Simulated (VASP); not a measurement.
# Si25H6F4 in VASP: further runs, part 2 of 2

VASP 6.6.1. The steps go on from the part before.

### Step 4. Single point, PBE

INCAR

```
SYSTEM = Si25H6F4
PREC = Accurate
ENCUT = 520
EDIFF = 1E-6
ISMEAR = 0
SIGMA = 0.05
LREAL = Auto
LASPH = .TRUE.
NELM = 120
ALGO = Normal
ISIF = 2
LWAVE = .FALSE.
LCHARG = .FALSE.
GGA = PE
NBANDS = 90
GGA_COMPAT = .FALSE.
NELMDL = -8
```

KPOINTS

```
Automatic mesh
0
G
  1 2 1
  0 0 0
```

POSCAR

```
Si25H6F4
1.0
   11.5187690000      0.0000000000      0.0000000000
    3.8395900000      6.6503650000      0.0000000000
    0.0000000000      0.0000000000     18.4187650000
H Si F
6 25 4
Direct
    0.1111111291      0.1666666416      0.0542925109
    0.4444444046      0.1666666416      0.0542925109
    0.7777778537      0.1666666416      0.0542925109
    0.1111111040      0.6666667168      0.0542925109
    0.4444443795      0.6666667168      0.0542925109
    0.7777778286      0.6666667168      0.0542925109
    0.1111111291      0.1666666416      0.1357311416
    0.4444444046      0.1666666416      0.1357311416
    0.7777778537      0.1666666416      0.1357311416
    0.1111111040      0.6666667168      0.1357311416
    0.4444443795      0.6666667168      0.1357311416
    0.7777778286      0.6666667168      0.1357311416
   -0.1065436174      0.3234854027      0.1810524213
    0.2207529909      0.3378134884      0.1828545508
    0.5530100912      0.3363316149      0.1755336473
   -0.1140537626      0.8376305661      0.1775360617
    0.2232247849      0.8345626142      0.1728266255
    0.5604476656      0.8191954878      0.1839618997
   -0.1350979709      0.4472928929      0.3130229958
    0.1906297079      0.3895781660      0.3145219020
    0.5369500680      0.3966460488      0.3006639153
   -0.1379122507      0.9009449857      0.3025134421
    0.2003915009      0.9143219959      0.2967874882
    0.5284170322      0.9455903548      0.3317431435
   -0.0373040041      0.1048987537      0.3020745962
    0.3053631575      0.0612808470      0.3656132211
    0.6551674884      0.0884474762      0.3670759142
   -0.0241782820      0.5938016936      0.3699286570
    0.3035088605      0.5765546703      0.3283188096
    0.6301312606      0.6149163241      0.2987706831
    0.3014800830      0.8585082172      0.4795685270
    0.1416964730      1.0134777565      0.4638309355
    0.3184555941      0.6462727986      0.4410339130
    0.4583502761      0.7955357338      0.4863422710
    0.2813155093      0.8343796168      0.5644524484
```

Potentials or basis: VASP PAW PBE potentials, release 64 (H, Si, F).

Launch:

```
> cat potpaw_PBE.64/H/POTCAR potpaw_PBE.64/Si/POTCAR potpaw_PBE.64/F/POTCAR > POTCAR
> mpirun -np 1 vasp_std > vasp.out
```

OUTCAR:

```text
SYSTEM = Si25H6F4
   PREC = Accurate
   ENCUT = 520
   EDIFF = 1E-6
   ISMEAR = 0
   LREAL = Auto
   LASPH = .TRUE.
   NELM = 120
   ISIF = 2
   GGA = PE
   NELMDL = -8

 ion  position               nearest neighbor table
   1  0.111  0.167  0.054-   7 1.50
   2  0.444  0.167  0.054-   8 1.50
   3  0.778  0.167  0.054-   9 1.50
   4  0.111  0.667  0.054-  10 1.50
   5  0.444  0.667  0.054-  11 1.50
   6  0.778  0.667  0.054-  12 1.50
   7  0.111  0.167  0.136-   1 1.50  17 2.31  13 2.33  14 2.39
   8  0.444  0.167  0.136-   2 1.50  15 2.33  14 2.39  18 2.48
   9  0.778  0.167  0.136-   3 1.50  16 2.32  13 2.35  15 2.36
  10  0.111  0.667  0.136-   4 1.50  17 2.34  14 2.35  16 2.37
  11  0.444  0.667  0.136-   5 1.50  17 2.31  15 2.32  18 2.35
  12  0.778  0.667  0.136-   6 1.50  18 2.34  16 2.35  13 2.43
  13  0.893  0.323  0.181-   7 2.33   9 2.35  12 2.43  19 2.57  25 2.66
  14  0.221  0.338  0.183-  10 2.35   8 2.39   7 2.39  20 2.45
  15  0.553  0.336  0.176-  11 2.32   8 2.33  21 2.34   9 2.36
  16  0.886  0.838  0.178-   9 2.32  22 2.34  12 2.35  10 2.37
  17  0.223  0.835  0.173-  11 2.31   7 2.31  10 2.34  23 2.34
  18  0.560  0.819  0.184-  12 2.34  11 2.35   8 2.48  30 2.51  24 2.85
[... 340 lines left out ...]
      2     -25.9831      2.00000
      3     -25.5676      2.00000
      4     -25.1364      2.00000
      5     -12.0598      2.00000
      6     -12.0164      2.00000
[... 71 lines left out ...]
     78       1.4133      0.00000
     79       1.5278      0.00000
 [bands above 79 left out]

------------------------ aborting loop because EDIFF is reached ----------------------------------------

  FORCE on cell =-STRESS in cart. coord.  units (eV):
  Direction    XX          YY          ZZ          XY          YZ          ZX
  --------------------------------------------------------------------------------------
  -------------------------------------------------------------------------------------
  Total        9.0270067     -6.5654998      0.3039014     -1.3419163     -0.3556555     -0.3810063
  in kB       10.2504348     -7.4553205      0.3450891     -1.5237859     -0.4038574     -0.4326440
  external PRESSURE =       1.0467345 kB  Pullay stress =       0.0000000 kB

 VOLUME and BASIS-vectors are now :
 -----------------------------------------------------------------------------
  energy-cutoff  :      520.00
  volume of cell :     1410.95
      direct lattice vectors                 reciprocal lattice vectors
    11.518769000  0.000000000  0.000000000     0.086814832 -0.050122567  0.000000000
     3.839590000  6.650365000  0.000000000     0.000000000  0.150367687  0.000000000
     0.000000000  0.000000000 18.418765000     0.000000000  0.000000000  0.054292457

 POSITION                                       TOTAL-FORCE (eV/Angst)
 -----------------------------------------------------------------------------------
      1.91979      1.10839      1.00000         0.107968      0.230246     -0.089838
      5.75938      1.10839      1.00000        -0.097569     -0.213085     -0.020340
      9.59898      1.10839      1.00000         0.027814      0.217494     -0.100855
      3.83959      4.43358      1.00000        -0.016309      0.008028     -0.061194
      7.67918      4.43358      1.00000         0.094388      0.143158     -0.118549
     11.51877      4.43358      1.00000         0.003338     -0.110811     -0.085831
[... 27 lines left out ...]
      8.33416      5.29060      8.95782         0.381181     -0.291121      0.100073
      6.44408      5.54893     10.39652        -0.096290     -0.120175      0.215641
 -----------------------------------------------------------------------------------
    total drift:                               -0.001843     -0.002415      0.000225

  FREE ENERGIE OF THE ION-ELECTRON SYSTEM (eV)
  ---------------------------------------------------
  free  energy   TOTEN  =      -168.9125081787 eV

  energy  without entropy=     -168.9125081787  energy(sigma->0) =     -168.91250818
```

stdout:

```text
POSCAR found type information on POSCAR H SiF
 POSCAR found :  3 types and      35 ions
 scaLAPACK will be used
 LDA part: xc-table for (Slater+PW92), standard interpolation
 POSCAR, INCAR and KPOINTS ok, starting setup
 FFT: planning ... GRIDC
 FFT: planning ... GRID_SOFT
 FFT: planning ... GRID
 WAVECAR not read
 entering main loop
```

Run time: 30 min. Hardware: 1 thread of Oxide Virtual Turin-like, shared host; peak memory 1.4 GiB.

What came out:

| Item | Value |
| --- | --- |
| Free energy | -168.9125 eV |
| Largest force | 1.033 eV/Å |
| Band gap on the k mesh | 0.81 eV (least direct gap 0.84 eV) |

Forces on the atoms (eV/Å):
```
H    0.108  0.230 -0.090
H   -0.098 -0.213 -0.020
H    0.028  0.217 -0.101
H   -0.016  0.008 -0.061
H    0.094  0.143 -0.119
H    0.003 -0.111 -0.086
Si   0.320  0.192 -0.187
Si  -0.246 -0.170  0.989
Si  -0.180  0.053 -0.181
Si  -0.170  0.043  0.199
Si   0.103 -0.067 -0.548
Si   0.044 -0.307  0.282
Si   0.004  0.003  0.014
Si  -0.005 -0.034 -0.004
Si  -0.005  0.002 -0.007
Si   0.000 -0.002  0.002
Si   0.025  0.027 -0.002
Si   0.001  0.013 -0.048
Si  -0.001 -0.024 -0.029
Si   0.003  0.022  0.031
Si  -0.017 -0.021  0.006
Si  -0.017  0.006  0.003
Si  -0.035 -0.022 -0.035
Si   0.030  0.039 -0.050
Si  -0.013  0.005  0.010
Si   0.195 -0.138 -0.032
Si   0.011 -0.009 -0.015
Si   0.008  0.005  0.003
Si   0.020  0.000  0.099
Si  -0.003  0.005  0.050
Si   0.235  0.710 -0.509
F   -0.598  0.054  0.181
F   -0.116 -0.247 -0.063
F    0.381 -0.291  0.100
F   -0.096 -0.120  0.216
```

Caveat: the k points lie up to 0.57 Å⁻¹ apart; there is no dipole correction, which matters where the two faces differ.

### Step 5. The runs side by side

| cell | gap on the mesh (eV) | largest force (eV/Å) |
| --- | --- | --- |
| as given, atomic positions A | 0.74 | 1.04 |
| as given, atomic positions B | 0.70 | 1.00 |
| as given, atomic positions C | 0.81 | 1.03 |

Alike in all rows: task single point; level PBE; potentials or basis VASP PAW PBE potentials, release 64 (H, Si, F); no spin polarisation; k mesh 1 × 2 × 1; cutoff (eV) 520; smearing gaussian 0.05 eV.

Caveats: all runs use coarse meshes; there is no dipole correction, which matters where the two faces differ.

Total energies depend on the potentials used, so only differences within one code and one set of settings carry meaning.
